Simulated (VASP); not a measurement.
OSZICAR of a VASP run on Pd2SrSi2 (space group I4/mmm):

OSZICAR:
```
       N       E                     dE             d eps       ncg     rms          rms(c)
DAV:   1     0.149744358449E+03    0.14974E+03   -0.13105E+04  6900   0.996E+02
DAV:   2    -0.226124634221E+02   -0.17236E+03   -0.16583E+03  7822   0.254E+02
DAV:   3    -0.319515046637E+02   -0.93390E+01   -0.91578E+01  9498   0.515E+01
DAV:   4    -0.323121924395E+02   -0.36069E+00   -0.36010E+00 10028   0.872E+00
DAV:   5    -0.323193356962E+02   -0.71433E-02   -0.71422E-02  9056   0.117E+00    0.363E+01
DAV:   6    -0.316152534790E+02    0.70408E+00   -0.13297E+01  7810   0.276E+01    0.178E+01
DAV:   7    -0.311355566948E+02    0.47970E+00   -0.42426E+00  7674   0.175E+01    0.120E+01
DAV:   8    -0.310611870115E+02    0.74370E-01   -0.27662E-01  8664   0.366E+00    0.241E+00
DAV:   9    -0.310349133431E+02    0.26274E-01   -0.94229E-02  8366   0.232E+00    0.817E-01
DAV:  10    -0.310350961377E+02   -0.18279E-03   -0.68157E-03  8528   0.454E-01    0.287E-01
DAV:  11    -0.310351138742E+02   -0.17736E-04   -0.79988E-04  9298   0.173E-01    0.950E-02
DAV:  12    -0.310351143862E+02   -0.51209E-06   -0.19206E-04  8298   0.104E-01    0.403E-02
DAV:  13    -0.310351129753E+02    0.14110E-05   -0.11682E-05  8238   0.231E-02    0.150E-02
DAV:  14    -0.310351124038E+02    0.57142E-06   -0.37083E-06  7098   0.130E-02
   1 F= -.31035112E+02 E0= -.31004853E+02  d E =-.605190E-01  mag=    -0.0000     0.0000     0.0000
```

Task: Which electronic solver shows in the log?

Result: It is blocked Davidson (ALGO = Normal, or the opening steps of other solvers). The INCAR had ALGO = Normal.

Task: How was spin treated?

Result: With non-collinear spinors: mag has three components.

Task: Can the final energy be trusted as converged?

Result: The run converged. It stopped with EDIFF = 1E-6, NELM = 100 (LDA (Ceperley-Alder, Perdew-Zunger) with spin-orbit coupling, plane waves, VASP's LDA PAW potentials (set 64)).

The structure comes from a computed database's Pd2SrSi2 entry; how it stands against other phases isn't given here. The cell was not relaxed at this level. The run is one of a series of settings (GGA_COMPAT = .FALSE., LNONCOLLINEAR = .TRUE., LSORBIT = .TRUE., MAGMOM = 0.0 0.0 0.0 0.0 0.0 0.0 0.0 0.0 0.0 0.0 0.0 0.0 0.0 0.0 0.0, program vasp_ncl against the base run), some of them coarse on purpose.
